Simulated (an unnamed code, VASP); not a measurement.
# Te2Mo (2H-MoTe2 5 layers, 2H (AA')) in two plane-wave programs, part 2 of 2

Aim: how closely do two programs agree when they are given the same cell, functional and k mesh? Of the first pair: The structure shown is the start of the unnamed-code relaxation below; VASP solves that cell, so the two are compared at the walk's first step.

VASP 6.6.1 and the unnamed code.

So far: Starting point; the unnamed code: relaxation, PBE with D3(BJ).

## Step 3: VASP: single point, PBE with D3(BJ), start cell, pair 1

Level of this step: PBE with D3(BJ), no spin polarisation; plane waves and PAW (Te, Mo_sv) (VASP).

The same cell, functional, mesh and smearing now go to VASP, with its own data sets.

Lines of VASP's logs that name or quote its potential files are left out.

Contents of INCAR:

```
SYSTEM = Te2Mo
PREC = Accurate
ENCUT = 400
EDIFF = 1E-06
NELM = 120
ISMEAR = -1
SIGMA = 0.05
LREAL = .FALSE.
ALGO = Normal
GGA = PE
IVDW = 12
NBANDS = 80
LASPH = .TRUE.
LORBIT = 11
LWAVE = .FALSE.
LCHARG = .FALSE.
ISIF = 2
LDIPOL = .TRUE.
IDIPOL = 3
DIPOL = 0.5 0.5 0.5
LVHAR = .TRUE.
GGA_COMPAT = .FALSE.
EFERMI = MIDGAP
NELMDL = -8
KPAR = 4
```

Contents of POSCAR:

```
Te2Mo
1.0
    3.5500000000      0.0000000000      0.0000000000
   -1.7750000000      3.0743900000      0.0000000000
    0.0000000000      0.0000000000     95.1705130000
Te Mo
10 5
Direct
    0.3333332791      0.6666665582      0.3315102441
    0.3333332791      0.6666665582      0.3711664662
    0.0000000000      0.0000000000      0.4058410718
    0.0000000000      0.0000000000      0.4454972834
    0.3333332791      0.6666665582      0.4801718890
    0.3333332791      0.6666665582      0.5198281110
    0.0000000000      0.0000000000      0.5545027166
    0.0000000000      0.0000000000      0.5941589387
    0.3333332791      0.6666665582      0.6288335443
    0.3333332791      0.6666665582      0.6684897559
    0.0000000000      0.0000000000      0.3513383499
    0.3333332791      0.6666665582      0.4256691776
    0.0000000000      0.0000000000      0.5000000053
    0.3333332791      0.6666665582      0.5743308224
    0.0000000000      0.0000000000      0.6486616501
```

Contents of KPOINTS:

```
Automatic mesh
0
Gamma
12 12 1
0 0 0
```

The projector-augmented-wave data sets are Te and Mo_sv (PBE family, release 64).

On the command line:

```
> mpirun -np 4 vasp_std
```

Numbers of over 12 decimals in the logs are rounded to 6 here.

Log:

```text
[banner, memory and clock lines left out]
running    4 mpi-ranks, on    1 nodes
 distrk:  each k-point on    1 cores,    4 groups
 distr:  one band on    1 cores,    1 groups

 POSCAR found type information on POSCAR TeMo
 POSCAR found :  2 types and      15 ions
 LDA part: xc-table for (Slater+PW92), standard interpolation
|                                                                             |
|           W    W    AA    RRRRR   N    N  II  N    N   GGGG   !!!           |
|           W    W   A  A   R    R  NN   N  II  NN   N  G    G  !!!           |
|           W    W  A    A  R    R  N N  N  II  N N  N  G       !!!           |
|           W WW W  AAAAAA  RRRRR   N  N N  II  N  N N  G  GGG   !            |
|           WW  WW  A    A  R   R   N   NN  II  N   NN  G    G                |
|           W    W  A    A  R    R  N    N  II  N    N   GGGG   !!!           |
|                                                                             |
|     One of the lattice vectors is very long (>50 A), but AMIN is rather     |
|     large. This can spoil convergence since charge sloshing might occur     |
|     along the long lattice vector. If problems with convergence are         |
|     observed, try to decrease AMIN to a smaller value (e.g. 0.01).          |
|     Note: This warning only applies if the self-consistency cycle is        |
|     used.                                                                   |
|                                                                             |

 POSCAR, INCAR and KPOINTS ok, starting setup
 FFT: planning ... GRIDC
 FFT: planning ... GRID_SOFT
 FFT: planning ... GRID
 WAVECAR not read
 entering main loop
       N       E                     dE             d eps       ncg     rms          rms(c)
DAV:   1     0.876542686165E+03    0.87654E+03   -0.55708E+04  3920   0.104E+03
DAV:   2    -0.116938265695E+02   -0.88824E+03   -0.86731E+03  3856   0.255E+02
DAV:   3    -0.892409994550E+02   -0.77547E+02   -0.75744E+02  3680   0.650E+01
DAV:   4    -0.931619537912E+02   -0.39210E+01   -0.38631E+01  4352   0.134E+01
DAV:   5    -0.932873707951E+02   -0.12542E+00   -0.12439E+00  4344   0.249E+00
DAV:   6    -0.932913275749E+02   -0.39568E-02   -0.39432E-02  4376   0.400E-01
DAV:   7    -0.932915121881E+02   -0.18461E-03   -0.18416E-03  4344   0.776E-02
DAV:   8    -0.932915242384E+02   -0.12050E-04   -0.12037E-04  3984   0.159E-02    0.302E+01
DAV:   9    -0.915263392002E+02    0.17652E+01   -0.24447E+01  3368   0.160E+01    0.143E+01
DAV:  10    -0.916939523354E+02   -0.16761E+00   -0.25258E+01  3304   0.152E+01    0.116E+01
DAV:  11    -0.897344989876E+02    0.19595E+01   -0.57125E+00  3512   0.717E+00    0.550E+00
DAV:  12    -0.897566475271E+02   -0.22149E-01   -0.17124E+00  3824   0.369E+00    0.266E+00
DAV:  13    -0.896814721158E+02    0.75175E-01   -0.30886E-01  3560   0.183E+00    0.737E-01
DAV:  14    -0.896831854211E+02   -0.17133E-02   -0.22356E-02  3832   0.439E-01    0.558E-01
[...]
DAV:  25    -0.896828100862E+02   -0.42224E-04   -0.14118E-06  2224   0.264E-03    0.637E-03
DAV:  26    -0.896828328426E+02   -0.22756E-04   -0.52136E-07  2104   0.182E-03    0.324E-03
DAV:  27    -0.896828605414E+02   -0.27699E-04   -0.10821E-06  2216   0.217E-03    0.259E-03
DAV:  28    -0.896828683564E+02   -0.78150E-05   -0.17928E-07  1984   0.975E-04    0.233E-03
DAV:  29    -0.896828736422E+02   -0.52858E-05   -0.44425E-08  1768   0.570E-04    0.109E-03
DAV:  30    -0.896828766202E+02   -0.29781E-05   -0.24324E-08  1800   0.405E-04    0.543E-04
DAV:  31    -0.896828795892E+02   -0.29690E-05   -0.41400E-08  1840   0.539E-04    0.661E-04
DAV:  32    -0.896828797146E+02   -0.12538E-06    0.23028E-09  1712   0.269E-04
   1 F= -.97059312E+02 E0= -.97059246E+02  d E =-.132390E-03
```

OUTCAR, selected parts (step 3):

```text
ion  position               nearest neighbor table
   1  0.333  0.667  0.332-  11 2.79  11 2.79  11 2.79
   2  0.333  0.667  0.371-  11 2.79  11 2.79  11 2.79
   3  0.000  0.000  0.406-  12 2.79  12 2.79  12 2.79
   4  0.000  0.000  0.445-  12 2.79  12 2.79  12 2.79
   5  0.333  0.667  0.480-  13 2.79  13 2.79  13 2.79
   6  0.333  0.667  0.520-  13 2.79  13 2.79  13 2.79
   7  0.000  0.000  0.555-  14 2.79  14 2.79  14 2.79
   8  0.000  0.000  0.594-  14 2.79  14 2.79  14 2.79
   9  0.333  0.667  0.629-  15 2.79  15 2.79  15 2.79
  10  0.333  0.667  0.668-  15 2.79  15 2.79  15 2.79
  11  0.000  0.000  0.351-   1 2.79   1 2.79   1 2.79   2 2.79   2 2.79   2 2.79
  12  0.333  0.667  0.426-   3 2.79   4 2.79   3 2.79   4 2.79   3 2.79   4 2.79
  13  0.000  0.000  0.500-   6 2.79   6 2.79   6 2.79   5 2.79   5 2.79   5 2.79
  14  0.333  0.667  0.574-   7 2.79   7 2.79   7 2.79   8 2.79   8 2.79   8 2.79
  15  0.000  0.000  0.649-  10 2.79   9 2.79  10 2.79  10 2.79   9 2.79   9 2.79

  LATTYP: Found a hexagonal cell.
 ALAT       =     3.5500000000
 C/A-ratio  =    26.8085952113

 Subroutine GETGRP returns: Found 12 space group operations
 (whereof 12 operations were pure point group operations)

The static configuration has the point symmetry D_3h.

 Found     19 irreducible k-points:

   k-points           NKPTS =     19   k-points in BZ     NKDIM =     19   number of bands    NBANDS=     80

   dimension x,y,z NGX =    24 NGY =   24 NGZ =  630
   dimension x,y,z NGXF=    48 NGYF=   48 NGZF= 1260

   ENCUT  =  400.0 eV  29.40 Ry    5.42 a.u.   5.79  5.79155.20*2*pi/ulx,y,z

   NELECT =     130.0000    total number of electrons

 k-points in reciprocal lattice and weights: Automatic mesh
   0.00000000  0.00000000  0.00000000       0.007
   0.08333333  0.00000000  0.00000000       0.042
   0.16666667  0.00000000  0.00000000       0.042
   0.25000000  0.00000000  0.00000000       0.042
   0.33333333 -0.00000000  0.00000000       0.042
   0.41666667  0.00000000  0.00000000       0.042
   0.50000000  0.00000000  0.00000000       0.021
   0.08333333  0.08333333  0.00000000       0.042
   0.16666667  0.08333333  0.00000000       0.083
[...]
0.33333333  0.25000000  0.00000000       0.083
   0.33333333  0.33333333  0.00000000       0.014

 dipolmoment           0.000000      0.000000     -0.000020 electrons x Angstroem

 average (electrostatic) potential at core
       1 -94.3368       2 -94.3581       3 -94.3650       4 -94.3643       5 -94.3644
       6 -94.3645       7 -94.3644       8 -94.3651       9 -94.3584      10 -94.3371
      11 -81.6965      12 -81.6955      13 -81.6956      14 -81.6956      15 -81.6968

 E-fermi :   0.2798

 k-point     1 :       0.0000    0.0000    0.0000
  band No.  band energies     occupation
    ...
     61      -0.8446      2.00000
     62      -0.3335      1.99999
     63      -0.2330      1.99993
     64      -0.1720      1.99976
     65      -0.1421      1.99957
     66       2.6914      0.00000
     67       2.6914      0.00000
     68       2.7068      0.00000
     69       2.7068      0.00000
     70       2.7334      0.00000
    ...

 k-point     2 :       0.0833    0.0000    0.0000
  band No.  band energies     occupation
    ...
     61      -0.8308      2.00000
     62      -0.2237      1.99992
     63      -0.2221      1.99991
     64      -0.2209      1.99991
     65      -0.2207      1.99991
     66       2.3390      0.00000
     67       2.3452      0.00000
     68       2.3586      0.00000
     69       2.3777      0.00000
     70       2.4299      0.00000
    ...

 k-point     3 :       0.1667    0.0000    0.0000
  band No.  band energies     occupation
    ...
     61      -0.8893      2.00000
     62      -0.5165      2.00000
     63      -0.5051      2.00000
     64      -0.4826      2.00000
     65      -0.4505      2.00000
     66       1.5785      0.00000
     67       1.6208      0.00000
     68       1.6903      0.00000
     69       1.7616      0.00000
     70       1.8160      0.00000
    ...

 Edisp (eV)   -7.37643

  Total     -12.67768   -12.67767   -21.64454     0.00000     0.00000     0.00000
  in kB     -19.55512   -19.55512   -33.38636     0.00000     0.00000     0.00000
  external pressure =      -24.17 kB  Pullay stress =        0.00 kB

  energy-cutoff  :      400.00
  volume of cell :     1038.70
      direct lattice vectors                 reciprocal lattice vectors
     3.550000000  0.000000000  0.000000000     0.281690141  0.162633888  0.000000000
    -1.775000000  3.074390000  0.000000000     0.000000000  0.325267777  0.000000000
     0.000000000  0.000000000 95.170513000     0.000000000  0.000000000  0.010507456

 POSITION                                       TOTAL-FORCE (eV/Angst)
 -----------------------------------------------------------------------------------
      0.00000      2.04959     31.55000        -0.000000      0.000000      1.068494
      0.00000      2.04959     35.32410        -0.000000      0.000000     -0.982942
      0.00000      0.00000     38.62410        -0.000000      0.000000      1.008255
      0.00000      0.00000     42.39821        -0.000000      0.000000     -1.006463
      0.00000      2.04959     45.69821        -0.000000      0.000000      1.007485
      0.00000      2.04959     49.47231        -0.000000      0.000000     -1.007485
      0.00000      0.00000     52.77231        -0.000000      0.000000      1.006463
      0.00000      0.00000     56.54641        -0.000000      0.000000     -1.008255
      0.00000      2.04959     59.84641        -0.000000      0.000000      0.982942
      0.00000      2.04959     63.62051        -0.000000      0.000000     -1.068494
      0.00000      0.00000     33.43705        -0.000000      0.000000     -0.016134
      0.00000      2.04959     40.51115         0.000000     -0.000000     -0.000930
      0.00000      0.00000     47.58526        -0.000000      0.000000      0.000000
      0.00000      2.04959     54.65936         0.000000     -0.000000      0.000930
      0.00000      0.00000     61.73346        -0.000000      0.000000      0.016134
 -----------------------------------------------------------------------------------
    total drift:                                0.000000      0.001854     -0.002760

  FREE ENERGIE OF THE ION-ELECTRON SYSTEM (eV)
  ---------------------------------------------------
  free  energy   TOTEN  =       -97.0593120235 eV

  energy  without entropy=      -97.0591796330  energy(sigma->0) =      -97.05924583

 vacuum level on the upper side and lower side of the slab         4.617         4.618

 total charge
# of ion       s       p       d       tot
------------------------------------------
    1        1.385   1.949   0.052   3.386
    2        1.388   1.943   0.055   3.386
    3        1.388   1.942   0.055   3.385
    4        1.388   1.942   0.055   3.385
    5        1.388   1.942   0.055   3.385
    6        1.388   1.942   0.055   3.385
    7        1.388   1.942   0.055   3.385
    8        1.388   1.942   0.055   3.385
    9        1.388   1.943   0.055   3.386
   10        1.385   1.949   0.052   3.386
   11        2.238   6.126   3.891  12.256
   12        2.239   6.125   3.893  12.258
   13        2.239   6.125   3.893  12.258
   14        2.239   6.125   3.893  12.258
   15        2.238   6.126   3.891  12.256
--------------------------------------------------
tot         25.064  50.063  20.011  95.138

[... 3 further parts left out ...]
```

## Step 4: Comparison

Known differences besides the potentials themselves: the unnamed code cuts the interaction across the vacuum, VASP repeats the sheet with a dipole correction (LDIPOL); the data sets hold 230 valence electrons in the unnamed code (on its default PAW (the set named soft_2) files) and 130 in VASP; the cutoff is 420 eV in the unnamed code and 400 eV in VASP. Total energies have different zeros and are not compared.

Forces on 9 of the 15 atoms, those with the largest forces and the largest differences (eV/Å; atoms numbered as in POSCAR):

| atom | unnamed code x, y, z | VASP x, y, z |
| --- | --- | --- |
| Te1 | 0.000, 0.000, 1.078 | 0.000, 0.000, 1.068 |
| Te2 | 0.000, 0.000, -0.994 | 0.000, 0.000, -0.983 |
| Te3 | 0.000, 0.000, 1.019 | 0.000, 0.000, 1.008 |
| Te5 | 0.000, 0.000, 1.018 | 0.000, 0.000, 1.007 |
| Te6 | 0.000, 0.000, -1.018 | 0.000, 0.000, -1.007 |
| Te7 | 0.000, 0.000, 1.017 | 0.000, 0.000, 1.006 |
| Te8 | 0.000, 0.000, -1.019 | 0.000, 0.000, -1.008 |
| Te9 | 0.000, 0.000, 0.994 | 0.000, 0.000, 0.983 |
| Te10 | 0.000, 0.000, -1.078 | 0.000, 0.000, -1.068 |

The forces differ by 5.1 meV/Å r.m.s., which is 1.1 % of the r.m.s. force of 0.479 eV/Å (both taken over all components). Where the cell holds vacuum, a pressure given here is an average over it and none of the material.

## Step 5: unnamed code: relaxation, PBE with D3(BJ)

This run makes the geometry at which the two programs are then compared.

The structure compared here is the end of the unnamed-code relaxation.

This is the run of step 2 again, met here at its other cell.

## Step 6: VASP: single point, PBE with D3(BJ), relaxed cell, pair 2

The same cell, functional, mesh and smearing now go to VASP, with its own data sets.

INCAR is that of step 3.

Contents of POSCAR:

```
Te2Mo
1.0
    3.4981232991      0.0000000000      0.0000000000
   -1.7490616495      3.0294636426      0.0000000000
    0.0000000000      0.0000000000     95.1705131568
Te Mo
10 5
Direct
    0.3333333333      0.6666666667      0.3369651300
    0.3333333333      0.6666666667      0.3751719254
    0.0000000000      0.0000000000      0.4089607571
    0.0000000000      0.0000000000      0.4471364576
    0.3333333333      0.6666666667      0.4809131654
    0.3333333333      0.6666666667      0.5190868346
    0.0000000000      0.0000000000      0.5528635424
    0.0000000000      0.0000000000      0.5910392429
    0.3333333333      0.6666666667      0.6248280746
    0.3333333333      0.6666666667      0.6630348700
    0.0000000000      0.0000000000      0.3560576640
    0.3333333333      0.6666666667      0.4280482019
    0.0000000000      0.0000000000      0.5000000000
    0.3333333333      0.6666666667      0.5719517981
    0.0000000000      0.0000000000      0.6439423360
```

KPOINTS is that of step 3.

On the command line:

```
> mpirun -np 4 vasp_std
```

Log:

```text
[banner, memory and clock lines left out]
running    4 mpi-ranks, on    1 nodes
[...]
LDA part: xc-table for (Slater+PW92), standard interpolation
 [... a notice as in an earlier step ...]

 POSCAR, INCAR and KPOINTS ok, starting setup
[...]
entering main loop
       N       E                     dE             d eps       ncg     rms          rms(c)
DAV:   1     0.900229201567E+03    0.90023E+03   -0.55892E+04  3920   0.104E+03
DAV:   2    -0.111934170152E+02   -0.91142E+03   -0.88899E+03  3888   0.261E+02
DAV:   3    -0.888812062725E+02   -0.77688E+02   -0.75831E+02  3640   0.663E+01
DAV:   4    -0.928690170647E+02   -0.39878E+01   -0.39311E+01  4304   0.136E+01
[...]
DAV:  32    -0.898153732540E+02   -0.13174E-05   -0.77851E-09  1752   0.326E-04    0.293E-04
DAV:  33    -0.898153742962E+02   -0.10422E-05   -0.76672E-10  1736   0.253E-04    0.193E-04
DAV:  34    -0.898153750344E+02   -0.73822E-06    0.47070E-09  1672   0.194E-04
   1 F= -.97643831E+02 E0= -.97643762E+02  d E =-.137364E-03
```

OUTCAR, selected parts (step 6):

```text
 Edisp (eV)   -7.82846

  Total      -0.50028    -0.50028    -0.31400    -0.00000     0.00000     0.00000
  in kB      -0.79473    -0.79473    -0.49881    -0.00000     0.00000     0.00000
  external pressure =       -0.70 kB  Pullay stress =        0.00 kB

 POSITION                                       TOTAL-FORCE (eV/Angst)
 -----------------------------------------------------------------------------------
     -0.00000      2.01964     32.06914         0.000000     -0.000000     -0.014098
     -0.00000      2.01964     35.70530        -0.000000     -0.000000      0.015759
      0.00000      0.00000     38.92101         0.000000      0.000000     -0.016377
      0.00000      0.00000     42.55421        -0.000000      0.000000      0.015945
     -0.00000      2.01964     45.76875        -0.000000     -0.000000     -0.016846
     -0.00000      2.01964     49.40176        -0.000000      0.000000      0.016846
      0.00000      0.00000     52.61631        -0.000000      0.000000     -0.015945
      0.00000      0.00000     56.24951         0.000000      0.000000      0.016377
     -0.00000      2.01964     59.46521        -0.000000     -0.000000     -0.015759
     -0.00000      2.01964     63.10137         0.000000     -0.000000      0.014098
      0.00000      0.00000     33.88619         0.000000      0.000000      0.001113
     -0.00000      2.01964     40.73757         0.000000      0.000000     -0.000931
      0.00000      0.00000     47.58526        -0.000000      0.000000     -0.000000
     -0.00000      2.01964     54.43295         0.000000      0.000000      0.000931
      0.00000      0.00000     61.28432         0.000000     -0.000000     -0.001113
 -----------------------------------------------------------------------------------
    total drift:                                0.000001     -0.000001     -0.000000

  FREE ENERGIE OF THE ION-ELECTRON SYSTEM (eV)
  ---------------------------------------------------
  free  energy   TOTEN  =       -97.6438311057 eV

  energy  without entropy=      -97.6436937418  energy(sigma->0) =      -97.64376242

[... 1 part as in an earlier step ...]

[... 2 further parts left out ...]
[key lines of the parts left out:]
E-fermi :   0.4729
```

## Step 7: Comparison

What differs besides the data sets and the points named for the pairs above, as far as they apply: the data sets hold 230 valence electrons in the unnamed code (on its default PAW (the set named soft_2) files) and 130 in VASP. Total energies have different zeros and are not compared.

The two programs side by side:

```
              quantity  unnamed  VASP  difference
gap on the k mesh (eV)   0.706  0.700      +0.006
```

The largest component of a force difference here is 16 meV/Å. A gap on the mesh is an upper bound, since the band edges may lie between its points. Where the cell holds vacuum, a pressure given here is an average over it and none of the material.

## Step 8: Summary of results

```yaml
r_m_s_force_difference_single_point_pbe_with_d3_bj_start_cell_pair_1: 1.1 % of the r.m.s. force
difference_in_gap_on_the_k_mesh_single_point_pbe_with_d3_bj_relaxed_cell_pair_2: 0.0060 eV
r_m_s_force_difference_single_point_pbe_with_d3_bj_relaxed_cell_pair_2: 7.2 meV/Å
```

What this shows: The r.m.s. force difference is 7.2 meV/Å (single point, PBE with D3(BJ), relaxed cell, pair 2), within the 12 meV/Å picked in this series as the mark of a large difference. The data sets hold unlike numbers of valence electrons (230 in the unnamed code and 130 in VASP), so part of the differences may come from the potentials. Such differences can come from data sets, numerical settings and the points named under the comparisons, not from the functional's error against experiment.

[Lines on the potential files, build, host, timing and source positions are cut from VASP's logs without a mark.]

[Logs are printed without paths, hosts, clocks, repeated set-up lines and the standing remarks that a program may print on its own settings, such as how far it seeks lower states.]

[Hosts, paths, dates, database ids (printed as entryN), source tags and the programs' standing remarks are cut or masked in the printed files.]

[VASP runs that did not converge can be left out without a line of their own.]
